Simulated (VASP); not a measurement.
Calculation: LDA (Ceperley-Alder, Perdew-Zunger), VASP's LDA PAW potentials (set 64) (plane waves; VASP).

VASP ran on this input.

INCAR:
```
SYSTEM = CdS
PREC = Accurate
ENCUT = 500
EDIFF = 1E-6
NELM = 100
ALGO = Normal
LREAL = .FALSE.
LASPH = .TRUE.
ISMEAR = 1
SIGMA = 0.1
LMAXMIX = 4
LWAVE = .FALSE.
LCHARG = .FALSE.
IBRION = 2
ISIF = 3
NSW = 40
EDIFFG = -0.02
PSTRESS = 450
```

### POSCAR
```
CdS
1
    1.6556621963    -2.8675560402    -0.0000000000
    1.6556621963     2.8675560402     0.0000000000
    0.0000000000     0.0000000000     6.9827552250
Cd S
2 2
Direct
  0.6666670000   0.3333330000   0.5312435546
  0.3333330000   0.6666670000   0.0312435546
  0.6666670000   0.3333330000   0.8457564454
  0.3333330000   0.6666670000   0.3457564454
```

KPOINTS:
```
Automatic mesh
0
gamma
 11 11 5
```

POTCAR, in this order: Cd S (LDA.64 set). Program: vasp_std.

Output of the run:

OSZICAR:
```
       N       E                     dE             d eps       ncg     rms          rms(c)
DAV:   1     0.277601006295E+03    0.27760E+03   -0.18610E+04  4752   0.156E+03
DAV:   2     0.976624497558E+00   -0.27662E+03   -0.26994E+03  5160   0.396E+02
DAV:   3    -0.128039690176E+02   -0.13781E+02   -0.13738E+02  5808   0.911E+01
DAV:   4    -0.129327845452E+02   -0.12882E+00   -0.12876E+00  5478   0.885E+00
DAV:   5    -0.129346153984E+02   -0.18309E-02   -0.18306E-02  5876   0.103E+00    0.256E+01
DAV:   6    -0.114626838488E+02    0.14719E+01   -0.33155E+00  6528   0.258E+01    0.180E+01
DAV:   7    -0.114379776571E+02    0.24706E-01   -0.24192E+00  5610   0.104E+01    0.297E+00
DAV:   8    -0.113610907926E+02    0.76887E-01   -0.46786E-01  5692   0.788E+00    0.125E+00
DAV:   9    -0.113609194770E+02    0.17132E-03   -0.45932E-02  5748   0.233E+00    0.122E-01
DAV:  10    -0.113609165951E+02    0.28819E-05   -0.92653E-04  5502   0.345E-01    0.912E-02
DAV:  11    -0.113609136645E+02    0.29306E-05   -0.76805E-05  5712   0.682E-02    0.351E-02
DAV:  12    -0.113609133968E+02    0.26767E-06   -0.21478E-06  4820   0.132E-02
   1 F= 0.72617757E+01 E0= 0.72617492E+01  d E =0.726178E+01
```

File OUTCAR:
```
------------------------ aborting loop because EDIFF is reached ----------------------------------------
  FORCE on cell =-STRESS in cart. coord.  units (eV):
  Direction    XX          YY          ZZ          XY          YZ          ZX
  --------------------------------------------------------------------------------------
  Total       18.6444007     18.6474286     18.6054265      0.0000000      0.0000000      0.0000000
  in kB      450.5246426    450.5978080    449.5828651      0.0000000      0.0000000      0.0000000
  external PRESSURE =       0.2351052 kB  Pullay stress =     450.0000000 kB
  volume of cell :       66.30
      direct lattice vectors                 reciprocal lattice vectors
     1.655662196 -2.867556040  0.000000000     0.301993970 -0.174364509  0.000000000
     1.655662196  2.867556040  0.000000000     0.301993970  0.174364509  0.000000000
     0.000000000  0.000000000  6.982755225     0.000000000  0.000000000  0.143209946
  FREE ENERGIE OF THE ION-ELECTRON SYSTEM (eV)
  ---------------------------------------------------
  free  energy   TOTEN  =       -11.3609133968 eV

  energy  without entropy=      -11.3609927061  energy(sigma->0) =      -11.36093983
  enthalpy is  TOTEN    =         7.2617756710 eV   P V=       18.6226890678

 reached required accuracy - stopping structural energy minimisation
```
(Selected blocks of OUTCAR.)

The compound is CdS in the wurtzite structure, which is hypothetical at this pressure: real CdS turns to rock salt far below it. The cell kept its wurtzite topology from the start, with c/a stretched to 2.11. It was relaxed first under an external pressure of 45 GPa.
